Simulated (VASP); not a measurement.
# La (P6/mmm) in VASP: notebook

The runs below take La through single point, relaxation of cell and atoms, with PBEsol.

Everything below comes from runs of VASP 6.6.1. Logs are shortened: lines on timing, memory, paths and dates and some standing lists are left out, and cuts for length are marked.

## (1) The cell of the first run

Symmetry: P6/mmm, No. 191, hexagonal system. Conventional cell: a = 5.612 Å, b = 5.612 Å, c = 3.333 Å, α = 90.00°, β = 90.00°, γ = 120.00°. Within 4.4 Å of La (site symmetry 6/mmm) lie 14 La at 3.33 to 3.64 Å. Within 4.3 Å of La (site symmetry -6m2) lie 11 La at 3.24 to 3.64 Å.

This isn't the form of La at room conditions, which is double hcp.

## (2) Single point, PBEsol

The input, INCAR:

```
SYSTEM = La
PREC = Accurate ; ENCUT = 520
EDIFF = 1E-7 ; ISMEAR = -1
SIGMA = 0.08 ; LREAL = .False.
LASPH = .True. ; NELM = 100
ALGO = Normal ; ISIF = 2
LWAVE = .False. ; LCHARG = .False.
GGA = PS ; NBANDS = 24
```

The input, KPOINTS:

```
regular mesh
0
Gamma
  7 7 9
  0 0 0
```

The input, POSCAR:

```
La
1.0
    5.6119743571      0.0000000000      0.0000000000
   -2.8059871785      4.8601123586      0.0000000000
    0.0000000000      0.0000000000      3.3326419315
La
3
Direct
    0.0000000000      0.0000000000      0.0000000000
    0.3333333333      0.6666666667      0.5000000000
    0.6666666667      0.3333333333      0.5000000000
```

Potentials or basis: VASP PAW PBE potentials, release 64 (La).

Launch:

```
$ cat potpaw_PBE.64/La/POTCAR > POTCAR
$ mpirun -np 1 vasp_std > vasp.out
```

OUTCAR:

```text
SYSTEM = La
   PREC = Accurate
   ENCUT = 520
   EDIFF = 1E-7
   ISMEAR = -1
   LREAL = .False.
   LASPH = .True.
   NELM = 100
   ISIF = 2
   GGA = PS

 ion  position               nearest neighbor table
   1  0.000  0.000  0.000-   2 3.64   3 3.64   2 3.64   3 3.64   2 3.64   2 3.64   3 3.64   3 3.64
                             3 3.64   3 3.64   2 3.64   2 3.64
   2  0.333  0.667  0.500-   3 3.24   3 3.24   3 3.24   1 3.64   1 3.64   1 3.64   1 3.64   1 3.64
                             1 3.64
   3  0.667  0.333  0.500-   2 3.24   2 3.24   2 3.24   1 3.64   1 3.64   1 3.64   1 3.64   1 3.64
                             1 3.64

  LATTYP: Found a hexagonal cell.
 ALAT       =     5.6119743571
 C/A-ratio  =     0.5938448253

  Lattice vectors:

 A1 = (   5.6119743571,   0.0000000000,   0.0000000000)
 A2 = (  -2.8059871785,   4.8601123586,   0.0000000000)
 A3 = (   0.0000000000,   0.0000000000,   3.3326419315)

Analysis of symmetry for initial positions (statically):
=====================================================================
 Subroutine PRICEL returns:
 Original cell was already a primitive cell.

 Routine SETGRP: Setting up the symmetry group for a
 hexagonal supercell.

 Subroutine GETGRP returns: Found 24 space group operations
 (whereof 24 operations were pure point group operations)
 out of a pool of 24 trial point group operations.

The static configuration has the point symmetry D_6h.

Analysis of symmetry for dynamics (positions and initial velocities):
=====================================================================
 Subroutine PRICEL returns:
 Original cell was already a primitive cell.

 Routine SETGRP: Setting up the symmetry group for a
 hexagonal supercell.

 Subroutine GETGRP returns: Found 24 space group operations
 (whereof 24 operations were pure point group operations)
 out of a pool of 24 trial point group operations.

The dynamic configuration has the point symmetry D_6h.

 Subroutine INISYM returns: Found 24 space group operations
 (whereof 24 operations are pure point group operations),
 and found     1 'primitive' translations

----------------------------------------------------------------------------------------

                                     Primitive cell

  volume of cell :      90.8972

  direct lattice vectors                    reciprocal lattice vectors
     5.611974357  0.000000000  0.000000000     0.178190408  0.102878280  0.000000000
    -2.805987179  4.860112359  0.000000000     0.000000000  0.205756560  0.000000000
     0.000000000  0.000000000  3.332641931     0.000000000  0.000000000  0.300062239

  length of vectors
     5.611974357  5.611974357  3.332641931     0.205756560  0.205756560  0.300062239

  position of ions in fractional coordinates (direct lattice)
     0.000000000  0.000000000  0.000000000
     0.333333333  0.666666667  0.500000000
     0.666666667  0.333333333  0.500000000

  ion indices of the primitive-cell ions
   primitive index   ion index
                 1           1
                 2           2
                 3           3

----------------------------------------------------------------------------------------

 KPOINTS: regular mesh

Automatic generation of k-mesh.
 Grid dimensions read from file:
 generate k-points for:    7    7    9

 Generating k-lattice:

  Cartesian coordinates                     Fractional coordinates (reciprocal lattice)
     0.025455773  0.014696897  0.000000000     0.142857143  0.000000000  0.000000000
     0.000000000  0.029393794  0.000000000     0.000000000  0.142857143  0.000000000
     0.000000000  0.000000000  0.033340249     0.000000000  0.000000000  0.111111111

  Length of vectors
     0.029393794  0.029393794  0.033340249

  Shift w.r.t. Gamma in fractional coordinates (k-lattice)
     0.000000000  0.000000000  0.000000000

 Subroutine IBZKPT returns following result:
 ===========================================

 Found     40 irreducible k-points:

 Following reciprocal coordinates:
            Coordinates               Weight
  0.000000  0.000000  0.000000      1.000000
  0.142857  0.000000  0.000000      6.000000
  0.285714  0.000000  0.000000      6.000000
  0.428571  0.000000  0.000000      6.000000
  0.142857  0.142857  0.000000      6.000000
  0.285714  0.142857  0.000000     12.000000
[... 16 lines left out ...]
  0.428571  0.142857  0.222222     12.000000
  0.285714  0.285714  0.222222     12.000000
 [... further k-points ...]
   k-points           NKPTS =     40   k-points in BZ     NKDIM =     40   number of bands    NBANDS=     24
   number of dos      NEDOS =    301   number of ions     NIONS =      3
   total plane-waves  NPLWV =  49392
   dimension x,y,z NGX =    42 NGY =   42 NGZ =   28
   dimension x,y,z NGXF=    84 NGYF=   84 NGZF=   56
   ions per type =               3
   NGX,Y,Z   is equivalent  to a cutoff of  12.44, 12.44, 13.97 a.u.
   NGXF,Y,Z  is equivalent  to a cutoff of  24.88, 24.88, 27.94 a.u.
 SYSTEM =  La
   PREC   = accura    normal or accurate (medium, high low for compatibility)
   ISTART =      0    job   : 0-new  1-cont  2-samecut
   ICHARG =      2    charge: 1-file 2-atom 10-const
   ISPIN  =      1    spin polarized calculation?
   LNONCOLLINEAR =      F non collinear calculations
   LSORBIT =      F    spin-orbit coupling
   LASPH  =      T    aspherical Exc in radial PAW
   ENCUT  =  520.0 eV  38.22 Ry    6.18 a.u.  10.43 10.43  6.20*2*pi/ulx,y,z
   NELM   =    100;   NELMIN=  2; NELMDL= -5     # of ELM steps
   EDIFF  = 0.1E-06   stopping-criterion for ELM
   LREAL  =      F    real-space projection
   EDIFFG = 0.1E-05   stopping-criterion for IOM
   NSW    =      0    number of steps for IOM
   IBRION =     -1    ionic relax: 0-MD 1-quasi-New 2-CG
   NFREE  =      0    steps in history (QN), initial steepest desc. (CG)
   ISIF   =      2    stress and relaxation
   ISYM   =      2    0-nonsym 1-usesym 2-fastsym
   POTIM  = 0.5000    time-step for ionic-motion
   TEBEG  =    0.0;   TEEND  =   0.0 temperature during run
   PSTRESS=    0.0 pullay stress
   NELECT =      33.0000    total number of electrons
   NUPDOWN=      -1.0000    fix difference up-down
   EMIN   =  10.00;   EMAX   =-10.00  energy-range for DOS
   EFERMI =   0.00;   METHOD = LEGACY
   ISMEAR =    -1;   SIGMA  =   0.08  broadening in eV -4-tet -1-fermi 0-gaus
   EFERMI_NEDOS =   21; number of points for ismear=-14 and -15
   IALGO  =     38    algorithm
   IMIX   =      4    mixing-type and parameters
     AMIX     =   0.40;   BMIX     =  1.00
     AMIX_MAG =   1.60;   BMIX_MAG =  1.00
  volume/ion in A,a.u.               =      30.30       204.47
  Fermi-wavevector in a.u.,A,eV,Ry     =   1.167874  2.206962 18.557385  1.363929
  Thomas-Fermi vector in A             =   2.304368
   LORBIT       =      0    0 simple, 1 ext, 2 COOP (PROOUT), +10 PAW based schemes
   GGA     = PS    functional components
   LHFCALC =     F    Hartree Fock is set to
   AEXX    =    0.0000 exact exchange contribution
   IVDW    =     0    specifies the selected vdW correction
   LEPSILON=     F    determine dielectric tensor
   LRPA    =     F    only Hartree local field effects (RPA)
 non-spin polarized calculation
  energy-cutoff  :      520.00
  volume of cell :       90.90
 maximum number of plane-waves:      2484
 NGX is ok and might be reduce to    42
   NGX = 21   NGY = 21   NGZ = 13

 number of electron      33.0000003 magnetization

 Free energy of the ion-electron system (eV)
  ---------------------------------------------------
  ext. energy  EPLUGINS =         0.00000000
  ---------------------------------------------------
  free energy    TOTEN  =       -15.84631101 eV

  energy without entropy =      -15.77164188  energy(sigma->0) =      -15.80897644

 E-fermi :   9.8203     XC(G=0): -10.5448

 val. band max:        9.8043255722   @ k =   0.0000   0.0000   0.2222
 cond. band min:       9.8227125057   @ k =   0.1429   0.0000   0.2222
 fundamental gap:      0.0183869335
 Fermi energy:         9.8203441498

 k-point     1 :       0.0000    0.0000    0.0000
  band No.  band energies     occupation
      1     -22.9074      2.00000
      2     -22.4276      2.00000
      3     -22.3402      2.00000
      4      -7.2121      2.00000
      5      -7.2121      2.00000
      6      -6.7974      2.00000
[... 16 lines left out ...]
     23      11.8027      0.00000
     24      12.0798      0.00000

 k-point     2 :       0.1429    0.0000    0.0000
  band No.  band energies     occupation
      1     -22.8793      2.00000
      2     -22.4378      2.00000
      3     -22.3619      2.00000
      4      -7.3794      2.00000
      5      -7.2976      2.00000
      6      -6.5817      2.00000
[... 16 lines left out ...]
     23      11.7837      0.00000
     24      11.9454      0.00000

 k-point     3 :       0.2857    0.0000    0.0000
  band No.  band energies     occupation
      1     -22.8016      2.00000
      2     -22.4727      2.00000
      3     -22.4136      2.00000
      4      -7.5856      2.00000
      5      -7.2584      2.00000
      6      -6.2423      2.00000
[... 16 lines left out ...]
     23      11.8277      0.00000
     24      11.8472      0.00000

 k-point     4 :       0.4286    0.0000    0.0000
  band No.  band energies     occupation
      1     -22.6956      2.00000
      2     -22.5554      2.00000
      3     -22.4441      2.00000
      4      -7.7004      2.00000
      5      -6.9950      2.00000
      6      -6.4540      2.00000
[... 16 lines left out ...]
     23      12.0171      0.00000
     24      12.0567      0.00000

 k-point     5 :       0.1429    0.1429    0.0000
  band No.  band energies     occupation
      1     -22.8264      2.00000
      2     -22.4566      2.00000
      3     -22.4024      2.00000
      4      -7.4759      2.00000
      5      -7.3658      2.00000
      6      -6.2781      2.00000
[... 451 lines left out ...]
 k-point    22 :       0.2857    0.1429    0.2222
  band No.  band energies     occupation
      1     -22.6230      2.00000
      2     -22.4161      2.00000
      3     -22.3688      2.00000
      4      -7.4156      2.00000
      5      -7.0816      2.00000
      6      -6.5814      2.00000
[... 16 lines left out ...]
     23      11.5934      0.00000
     24      11.7297      0.00000

 k-point    23 :       0.4286    0.1429    0.2222
  band No.  band energies     occupation
      1     -22.5496      2.00000
      2     -22.4741      2.00000
      3     -22.3870      2.00000
      4      -7.4508      2.00000
      5      -6.9460      2.00000
      6      -6.7457      2.00000
[... 16 lines left out ...]
     23      11.5245      0.00000
     24      11.7588      0.00000

 k-point    24 :       0.2857    0.2857    0.2222
  band No.  band energies     occupation
      1     -22.5389      2.00000
      2     -22.4445      2.00000
      3     -22.4280      2.00000
      4      -7.4055      2.00000
      5      -6.9682      2.00000
      6      -6.7508      2.00000
[... 16 lines left out ...]
     23      11.4959      0.00000
     24      11.8642      0.00000

 [... further k-points ...]

------------------------ aborting loop because EDIFF is reached ----------------------------------------

  FORCE on cell =-STRESS in cart. coord.  units (eV):
  Direction    XX          YY          ZZ          XY          YZ          ZX
  --------------------------------------------------------------------------------------
  -------------------------------------------------------------------------------------
  Total        2.3082304      2.3082304      2.3038824      0.0000000      0.0000000     -0.0000000
  in kB       40.6854477     40.6854477     40.6088082      0.0000000      0.0000000     -0.0000000
  external PRESSURE =      40.6599012 kB  Pullay stress =       0.0000000 kB

 VOLUME and BASIS-vectors are now :
 -----------------------------------------------------------------------------
  energy-cutoff  :      520.00
  volume of cell :       90.90
      direct lattice vectors                 reciprocal lattice vectors
     5.611974357  0.000000000  0.000000000     0.178190408  0.102878280  0.000000000
    -2.805987179  4.860112359  0.000000000     0.000000000  0.205756560  0.000000000
     0.000000000  0.000000000  3.332641931     0.000000000  0.000000000  0.300062239

 POSITION                                       TOTAL-FORCE (eV/Angst)
 -----------------------------------------------------------------------------------
      0.00000      0.00000      0.00000        -0.000000      0.000000      0.000000
     -0.00000      3.24007      1.66632         0.000000     -0.000000     -0.000000
      2.80599      1.62004      1.66632        -0.000000      0.000000      0.000000
 -----------------------------------------------------------------------------------
    total drift:                               -0.000000      0.000000     -0.000000

  FREE ENERGIE OF THE ION-ELECTRON SYSTEM (eV)
  ---------------------------------------------------
  free  energy   TOTEN  =       -15.8463110091 eV

  energy  without entropy=      -15.7716418759  energy(sigma->0) =      -15.80897644
```

Run time: 74 s. Hardware: 1 thread of Intel Xeon 8481C, shared host; peak memory 0.26 GiB.

What came out:

```yaml
Free_energy: -15.8463 eV
Pressure: 4.1 GPa
Band_gap_on_the_k_mesh: zero (an odd number of electrons rules out a gap without spin polarisation)
```

Levels at points of the mesh, in eV from the Fermi level:
| k point | band 13 | band 14 | band 15 | band 16 | band 17 | band 18 | band 19 | band 20 | band 21 | band 22 |
| --- | --- | --- | --- | --- | --- | --- | --- | --- | --- | --- |
| (0.00, 0.00, 0.00) | -2.94 | -1.84 | 0.39 | 0.84 | 0.84 | 0.97 | 0.97 | 0.98 | 1.68 | 1.98 |

Caveat: the cell stands under pressure; the PAW data sets were made with another functional, which shifts forces and pressure a little; spin-orbit coupling is left out, which moves the levels of the heavy elements.

## (3) Relaxation of cell and atoms, PBEsol, target pressure 4 GPa, at which the enthalpy is minimised

The input, INCAR:

```
PREC = Accurate ; ENCUT = 600
EDIFF = 1E-6 ; ISMEAR = -1
SIGMA = 0.08 ; LREAL = F
LASPH = T ; NELM = 60
ALGO = Normal ; ISIF = 3
LWAVE = F ; LCHARG = F
GGA = PS ; IBRION = 2
NSW = 32 ; EDIFFG = -0.005
PSTRESS = 40.0
```

The input, KPOINTS:

```
Automatic mesh
0
Gamma
  7 7 9
```

The input, POSCAR:

```
La
1.0
    5.6092996468      0.0000000000      0.0000000000
   -2.8046498234      4.8577959916      0.0000000000
    0.0000000000      0.0000000000      3.3311879528
La
3
Direct
    0.0000000000      0.0000000000      0.0000000000
    0.3333333333      0.6666666667      0.5000000000
    0.6666666667      0.3333333333      0.5000000000
```

Potentials or basis: VASP PAW PBE potentials, release 64 (La).

Launch:

```
$ cat potpaw_PBE.64/La/POTCAR > POTCAR
$ mpirun -np 1 vasp_std > vasp.out
```

Wall time 1.7 min (1 thread of Intel Xeon 6975P-C (Granite Rapids), shared host); peak memory 0.29 GiB.

It converged, with:

| Item | Value |
| --- | --- |
| Free energy | -15.8500 eV |
| Relaxed volume | 30.35 Å³/atom |
| Relaxed cell | a = 5.615 Å, b = 5.615 Å, c = 3.334 Å, α = 90.00°, β = 90.00°, γ = 120.00° |
| Space group after relaxing (to 0.1 Å) | P6/mmm (No. 191) |
| Energy change on relaxing (the run minimises the enthalpy) | -2.3 meV/atom |
| Ionic steps | 3 |
| Pressure after relaxing | 4.0 GPa |
| Band gap on the k mesh | zero (an odd number of electrons rules out a gap without spin polarisation) |

The path:
| step | energy change (eV) | largest force (eV/Å) | pressure (GPa) | volume (Å³) |
| --- | --- | --- | --- | --- |
| 1 | 0.0000 | 0.0000 | 4.14 | 90.77 |
| 2 | -0.0085 | 0.0000 | 3.94 | 91.11 |
| 3 | -0.0068 | 0.0000 | 4.02 | 91.04 |

Final structure:
```xyz
3
Lattice="5.6150 0.0000 0.0000 -2.8075 4.8627 0.0000 0.0000 0.0000 3.3342" Properties=species:S:1:pos:R:3 pbc="T T T"
La    0.0000    0.0000    0.0000
La    0.0000    3.2418    1.6671
La    2.8075    1.6209    1.6671
```

Levels at points of the mesh, in eV from the Fermi level:
| k point | band 15 | band 16 | band 17 | band 18 | band 19 | band 20 |
| --- | --- | --- | --- | --- | --- | --- |
| (0.00, 0.00, 0.00) | 0.39 | 0.83 | 0.83 | 0.97 | 0.97 | 0.98 |

Caveat: the cell is relaxed towards a set pressure, so the run minimises the enthalpy, not the energy; the highest band is partly filled, so the run has too few bands; the PAW data sets were made with another functional, which shifts forces and pressure a little; spin-orbit coupling is left out, which moves the levels of the heavy elements.

[end of part 1 of 2]
